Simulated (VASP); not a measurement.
Calculation: PBE GGA, VASP's PBE PAW potentials (set 64) (plane waves; VASP).

A VASP calculation is set up with these files.

**KPOINTS**
```
Automatic mesh
0
Gamma
5 4 1
0 0 0
```

**INCAR**
```
SYSTEM = PbSe(110) slab
PREC = Normal; ENCUT = 400; LREAL = F
LASPH = T
EDIFF = 1E-6; NELM = 100; NELMIN = 4
ALGO = Normal; LMAXMIX = 4
ISMEAR = 0; SIGMA = 0.05
GGA = PE
LWAVE = F; LCHARG = F; LORBIT = 11
LVHAR = T
DIPOL = 0.5 0.5 0.5
LDIPOL = T; IDIPOL = 3
```

**POSCAR**
```
PbSe(110) slab
1
    4.3957080720     0.0000000000     0.0000000000
    0.0000000000     6.2164692546     0.0000000000
    0.0000000000     0.0000000000    28.4235674516
Pb Se
6 6
Direct
  0.0000000000   0.0000000000   0.3087350368
  0.5000000000   0.5000000000   0.3736517488
  0.0000000000   0.0000000000   0.4665477136
  0.5000000000   0.5000000000   0.5334522864
  0.0000000000   0.0000000000   0.6263482512
  0.5000000000   0.5000000000   0.6912649632
  0.5000000000   0.0000000000   0.3744602519
  0.0000000000   0.5000000000   0.3069627524
  0.5000000000   0.0000000000   0.5345596793
  0.0000000000   0.5000000000   0.4654403207
  0.5000000000   0.0000000000   0.6930372476
  0.0000000000   0.5000000000   0.6255397481
```

POTCAR, in this order: Pb_d Se (PBE.64 set). Program: vasp_std. Read from the step before: WAVECAR.

Problem. Predict the energy per atom (σ→0).

Solution. 
The energy per atom (σ→0) is -4.019 eV/atom.

File OSZICAR:
```
       N       E                     dE             d eps       ncg     rms          rms(c)
DAV:   1    -0.482277612849E+02   -0.48228E+02   -0.46699E-05  1728   0.296E-02    0.727E-03
DAV:   2    -0.482277520493E+02    0.92356E-05   -0.22215E-05  1480   0.249E-02    0.318E-03
DAV:   3    -0.482277520593E+02   -0.99717E-08   -0.49914E-06  1264   0.675E-03    0.323E-03
DAV:   4    -0.482277521240E+02   -0.64729E-07   -0.48990E-07   864   0.407E-03
   1 F= -.48227752E+02 E0= -.48227752E+02  d E =-.120723E-12
```

The cell is a thin slab with vacuum, built from PbSe (rock salt): (110) face.
